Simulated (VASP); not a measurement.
# SiB3 (P-4m2) in VASP: relaxation of cell and atoms with PBE

Aim: the relaxation of cell and atoms of SiB3 with PBE.

Program: VASP 6.6.1. These are calculated values, not measurements. Logs are shortened: lines on timing, memory, paths and dates and some standing lists are left out, and cuts for length are marked.

## 1. The cell of the first run

It takes space group P-4m2 (No. 115, tetragonal). Conventional cell: a = 2.950 Å, b = 2.950 Å, c = 4.180 Å, α = 90.00°, β = 90.00°, γ = 90.00°. Si (site symmetry -4m2) has 4 B at 1.88 Å within 2.5 Å. Within 2.3 Å of B (site symmetry -4m2) lie 4 B at 1.74 Å. B (site symmetry 2mm) has 2 B at 1.74 Å and 2 Si at 1.88 Å within 2.3 Å.

## 2. Relaxation of cell and atoms, PBE

Contents of INCAR:

```
PREC     = Accurate       # precision mode
ENCUT    = 500            # plane-wave cutoff, eV
EDIFF    = 1E-7           # SCF threshold, eV
ISMEAR   = 0              # smearing method
SIGMA    = 0.2            # smearing width, eV
LREAL    = F              # projectors in reciprocal space
LASPH    = T              # aspherical terms in the spheres
NELM     = 120            # most SCF steps
ALGO     = Normal         # electronic algorithm
ISIF     = 3              # what is computed and relaxed
LWAVE    = F              # write WAVECAR
LCHARG   = F              # write CHGCAR
GGA      = PE             # functional
IBRION   = 2              # ionic algorithm
NSW      = 36             # ionic steps
EDIFFG   = -0.08          # ionic threshold
GGA_COMPAT= F            
NELMIN   = 4
```

Contents of KPOINTS:

```
regular mesh
0
Gamma
  7 7 5
```

Contents of POSCAR:

```
SiB3
1.0
    2.9500000000      0.0000000000      0.0000000000
    0.0000000000      2.9500000000      0.0000000000
    0.0000000000      0.0000000000      4.1800000000
Si B
1 3
Direct
    0.0000000000      0.0000000000      0.0000000000
    0.5000000000      0.5000000000      0.5000000000
    0.5000000000      0.0000000000      0.2800000000
    0.0000000000      0.5000000000      0.7200000000
```

Potentials or basis: VASP PAW PBE potentials, release 64 (Si, B).

Run with:

```sh
cat potpaw_PBE.64/Si/POTCAR potpaw_PBE.64/B/POTCAR > POTCAR
mpirun -np 1 vasp_std > vasp.out
```

OUTCAR:

```text
PREC = Accurate
   ENCUT = 500
   EDIFF = 1E-7
   ISMEAR = 0
   LREAL = F
   LASPH = T
   NELM = 120
   ISIF = 3
   GGA = PE
   IBRION = 2
   NSW = 36
   EDIFFG = -0.08
   NELMIN = 4

 ion  position               nearest neighbor table
   1  0.000  0.000  0.000-   3 1.88   4 1.88   4 1.88   3 1.88
   2  0.500  0.500  0.500-   3 1.74   4 1.74   3 1.74   4 1.74
   3  0.500  0.000  0.280-   2 1.74   2 1.74   1 1.88   1 1.88
   4  0.000  0.500  0.720-   2 1.74   2 1.74   1 1.88   1 1.88

  LATTYP: Found a simple tetragonal cell.
 ALAT       =     2.9500000000
 C/A-ratio  =     1.4169491525

  Lattice vectors:

 A1 = (   2.9500000000,   0.0000000000,   0.0000000000)
 A2 = (   0.0000000000,   2.9500000000,   0.0000000000)
 A3 = (   0.0000000000,   0.0000000000,   4.1800000000)

Analysis of symmetry for initial positions (statically):
=====================================================================
 Subroutine PRICEL returns:
 Original cell was already a primitive cell.

 Routine SETGRP: Setting up the symmetry group for a
 simple tetragonal supercell.

 Subroutine GETGRP returns: Found  8 space group operations
 (whereof  8 operations were pure point group operations)
 out of a pool of 16 trial point group operations.

The static configuration has the point symmetry D_2d.

Analysis of symmetry for dynamics (positions and initial velocities):
=====================================================================
 Subroutine PRICEL returns:
 Original cell was already a primitive cell.

 Routine SETGRP: Setting up the symmetry group for a
 simple tetragonal supercell.

 Subroutine GETGRP returns: Found  8 space group operations
 (whereof  8 operations were pure point group operations)
 out of a pool of 16 trial point group operations.

The dynamic configuration has the point symmetry D_2d.

 Subroutine INISYM returns: Found  8 space group operations
 (whereof  8 operations are pure point group operations),
 and found     1 'primitive' translations

----------------------------------------------------------------------------------------

                                     Primitive cell

  volume of cell :      36.3764

  direct lattice vectors                    reciprocal lattice vectors
     2.950000000  0.000000000  0.000000000     0.338983051  0.000000000  0.000000000
     0.000000000  2.950000000  0.000000000     0.000000000  0.338983051  0.000000000
     0.000000000  0.000000000  4.180000000     0.000000000  0.000000000  0.239234450

  length of vectors
     2.950000000  2.950000000  4.180000000     0.338983051  0.338983051  0.239234450

  position of ions in fractional coordinates (direct lattice)
     0.000000000  0.000000000  0.000000000
     0.500000000  0.500000000  0.500000000
     0.500000000  0.000000000  0.280000000
     0.000000000  0.500000000  0.720000000

  ion indices of the primitive-cell ions
   primitive index   ion index
                 1           1
                 2           2
                 3           3
                 4           4

----------------------------------------------------------------------------------------

 KPOINTS: regular mesh

Automatic generation of k-mesh.
 Grid dimensions read from file:
 generate k-points for:    7    7    5

 Generating k-lattice:

  Cartesian coordinates                     Fractional coordinates (reciprocal lattice)
     0.048426150  0.000000000  0.000000000     0.142857143  0.000000000  0.000000000
     0.000000000  0.048426150  0.000000000     0.000000000  0.142857143  0.000000000
     0.000000000  0.000000000  0.047846890     0.000000000  0.000000000  0.200000000

  Length of vectors
     0.048426150  0.048426150  0.047846890

  Shift w.r.t. Gamma in fractional coordinates (k-lattice)
     0.000000000  0.000000000  0.000000000

 Subroutine IBZKPT returns following result:
 ===========================================

 Found     30 irreducible k-points:

 Following reciprocal coordinates:
            Coordinates               Weight
  0.000000  0.000000  0.000000      1.000000
  0.142857  0.000000  0.000000      4.000000
  0.285714  0.000000  0.000000      4.000000
  0.428571  0.000000  0.000000      4.000000
  0.142857  0.142857  0.000000      4.000000
  0.285714  0.142857  0.000000      8.000000
[... 16 lines left out ...]
  0.285714  0.000000  0.400000      8.000000
  0.428571  0.000000  0.400000      8.000000
 [... further k-points ...]
   k-points           NKPTS =     30   k-points in BZ     NKDIM =     30   number of bands    NBANDS=     10
   number of dos      NEDOS =    301   number of ions     NIONS =      4
   total plane-waves  NPLWV =  17280
   dimension x,y,z NGX =    24 NGY =   24 NGZ =   30
   dimension x,y,z NGXF=    48 NGYF=   48 NGZF=   60
   ions per type =               1   3
   NGX,Y,Z   is equivalent  to a cutoff of  13.53, 13.53, 11.93 a.u.
   NGXF,Y,Z  is equivalent  to a cutoff of  27.05, 27.05, 23.86 a.u.
 SYSTEM =  unknown system
   PREC   = accura    normal or accurate (medium, high low for compatibility)
   ISTART =      0    job   : 0-new  1-cont  2-samecut
   ICHARG =      2    charge: 1-file 2-atom 10-const
   ISPIN  =      1    spin polarized calculation?
   LNONCOLLINEAR =      F non collinear calculations
   LSORBIT =      F    spin-orbit coupling
   LASPH  =      T    aspherical Exc in radial PAW
   ENCUT  =  500.0 eV  36.75 Ry    6.06 a.u.   5.38  5.38  7.62*2*pi/ulx,y,z
   NELM   =    120;   NELMIN=  4; NELMDL= -5     # of ELM steps
   EDIFF  = 0.1E-06   stopping-criterion for ELM
   LREAL  =      F    real-space projection
   EDIFFG = -.8E-01   stopping-criterion for IOM
   NSW    =     36    number of steps for IOM
   IBRION =      2    ionic relax: 0-MD 1-quasi-New 2-CG
   NFREE  =      1    steps in history (QN), initial steepest desc. (CG)
   ISIF   =      3    stress and relaxation
   ISYM   =      2    0-nonsym 1-usesym 2-fastsym
   POTIM  = 0.5000    time-step for ionic-motion
   TEBEG  =    0.0;   TEEND  =   0.0 temperature during run
   PSTRESS=    0.0 pullay stress
   NELECT =      13.0000    total number of electrons
   NUPDOWN=      -1.0000    fix difference up-down
   EMIN   =  10.00;   EMAX   =-10.00  energy-range for DOS
   EFERMI =   0.00;   METHOD = LEGACY
   ISMEAR =     0;   SIGMA  =   0.20  broadening in eV -4-tet -1-fermi 0-gaus
   EFERMI_NEDOS =   21; number of points for ismear=-14 and -15
   IALGO  =     38    algorithm
   IMIX   =      4    mixing-type and parameters
     AMIX     =   0.40;   BMIX     =  1.00
     AMIX_MAG =   1.60;   BMIX_MAG =  1.00
  volume/ion in A,a.u.               =       9.09        61.37
  Fermi-wavevector in a.u.,A,eV,Ry     =   1.161758  2.195405 18.363548  1.349683
  Thomas-Fermi vector in A             =   2.298327
   LORBIT       =      0    0 simple, 1 ext, 2 COOP (PROOUT), +10 PAW based schemes
   GGA     = PE    functional components
   LHFCALC =     F    Hartree Fock is set to
   AEXX    =    0.0000 exact exchange contribution
   IVDW    =     0    specifies the selected vdW correction
   LEPSILON=     F    determine dielectric tensor
   LRPA    =     F    only Hartree local field effects (RPA)
 conjugate gradient relaxation of ions
 non-spin polarized calculation
 Gauss-broadening in eV      SIGMA  =   0.20
  energy-cutoff  :      500.00
  volume of cell :       36.38
 maximum number of plane-waves:       937
 NGX is ok and might be reduce to    24
   NGX = 11   NGY = 11   NGZ = 15

--------------------------------------- Ionic step        1  -------------------------------------------

 number of electron      13.0000000 magnetization

 Free energy of the ion-electron system (eV)
  ---------------------------------------------------
  ext. energy  EPLUGINS =         0.00000000
  ---------------------------------------------------
  free energy    TOTEN  =       -22.28797971 eV

  energy without entropy =      -22.25836911  energy(sigma->0) =      -22.27317441

------------------------ aborting loop because EDIFF is reached ----------------------------------------

  FORCE on cell =-STRESS in cart. coord.  units (eV):
  Direction    XX          YY          ZZ          XY          YZ          ZX
  --------------------------------------------------------------------------------------
  -------------------------------------------------------------------------------------
  Total        6.1447923      6.1447923      6.8273989      0.0000000      0.0000000      0.0000000
  in kB      270.6434236    270.6434236    300.7083888      0.0000000      0.0000000      0.0000000
  external PRESSURE =     280.6650787 kB  Pullay stress =       0.0000000 kB
[... 137 lines left out ...]
  energy  without entropy=      -23.3405533362  energy(sigma->0) =      -23.35465762

--------------------------------------- Ionic step        5  -------------------------------------------

 number of electron      13.0000001 magnetization

 Free energy of the ion-electron system (eV)
  ---------------------------------------------------
  ext. energy  EPLUGINS =         0.00000000
  ---------------------------------------------------
  free energy    TOTEN  =       -23.37875331 eV

  energy without entropy =      -23.35132761  energy(sigma->0) =      -23.36504046

 E-fermi :   5.7660     XC(G=0): -10.9202

 val. band max:        5.7175685462   @ k =   0.4286   0.2857   0.4000
 cond. band min:       5.8225604534   @ k =   0.4286   0.0000   0.2000
 fundamental gap:      0.1049919073
 Fermi energy:         5.7659918872

 k-point     1 :       0.0000    0.0000    0.0000
  band No.  band energies     occupation
      1      -7.4990      2.00000
      2      -1.0673      2.00000
      3      -0.9897      2.00000
      4       3.1924      2.00000
      5       3.1924      2.00000
      6       8.9662      0.00000
      7       8.9662      0.00000
      8       9.1569      0.00000
      9       9.8657      0.00000
     10      10.4501      0.00000
[... 287 lines left out ...]
 k-point    24 :       0.4286    0.0000    0.4000
  band No.  band energies     occupation
      1      -4.1759      2.00000
      2      -3.1092      2.00000
      3      -1.7529      2.00000
      4      -0.3156      2.00000
      5       4.8437      2.00000
      6       6.2390      0.00082
      7       7.4392      0.00000
      8       7.7152      0.00000
      9      11.6703      0.00000
     10      12.6239      0.00000

 [... further k-points ...]
[... 5 lines left out ...]
  --------------------------------------------------------------------------------------
  -------------------------------------------------------------------------------------
  Total        0.0737760      0.0737760      0.0072653      0.0000000      0.0000000      0.0000000
  in kB        2.8957116      2.8957116      0.2851623      0.0000000      0.0000000      0.0000000
  external PRESSURE =       2.0255285 kB  Pullay stress =       0.0000000 kB
[... 19 lines left out ...]
  FREE ENERGIE OF THE ION-ELECTRON SYSTEM (eV)
  ---------------------------------------------------
  free  energy   TOTEN  =       -23.3787533097 eV

  energy  without entropy=      -23.3513276056  energy(sigma->0) =      -23.36504046

 reached required accuracy - stopping structural energy minimisation
```

Wall time 36 s (1 thread of Intel Xeon 8481C, shared host); peak memory 0.15 GiB.

Results:

* Free energy: -23.3788 eV
* Relaxed volume: 10.20 Å³/atom
* Relaxed cell: a = 3.065 Å, b = 3.065 Å, c = 4.344 Å, α = 90.00°, β = 90.00°, γ = 90.00°
* Space group after relaxing (to 0.1 Å): P-4m2 (No. 115)
* Energy gained by relaxing: 272.7 meV/atom
* Ionic steps: 5
* Pressure after relaxing: 0.2 GPa
* Largest force after relaxing: 0.034 eV/Å
* Band gap on the k mesh: zero (an odd number of electrons rules out a gap without spin polarisation)

Forces on the atoms (eV/Å):
```
Si   0.000  0.000  0.000
B    0.000  0.000  0.000
B    0.000  0.000  0.034
B    0.000  0.000 -0.034
```

The path:
| step | energy change (eV) | largest force (eV/Å) | pressure (GPa) | volume (Å³) |
| --- | --- | --- | --- | --- |
| 1 | 0.0000 | 3.5272 | 28.07 | 36.38 |
| 2 | -0.8402 | 0.7563 | -13.33 | 45.42 |
| 3 | -0.9126 | 1.2186 | -7.01 | 43.02 |
| 4 | -1.0808 | 0.3368 | -1.63 | 41.30 |
| 5 | -1.0908 | 0.0338 | 0.20 | 40.82 |

Final structure:
```xyz
4
Lattice="3.0654 0.0000 0.0000 0.0000 3.0654 0.0000 0.0000 0.0000 4.3439" Properties=species:S:1:pos:R:3 pbc="T T T"
Si    0.0000    0.0000    4.3439
B     1.5327    1.5327    2.1720
B     1.5327    0.0000    1.4447
B     0.0000    1.5327    2.8992
```

Caveat: an odd number of electrons without spin polarisation forces a metal; a magnetic or distorted state may lie lower; the relaxation stopped at a loose force limit of 0.08 eV/Å, so its end isn't a converged minimum.

The gap in the log of VASP goes by the Fermi energy; the results here count the filled bands.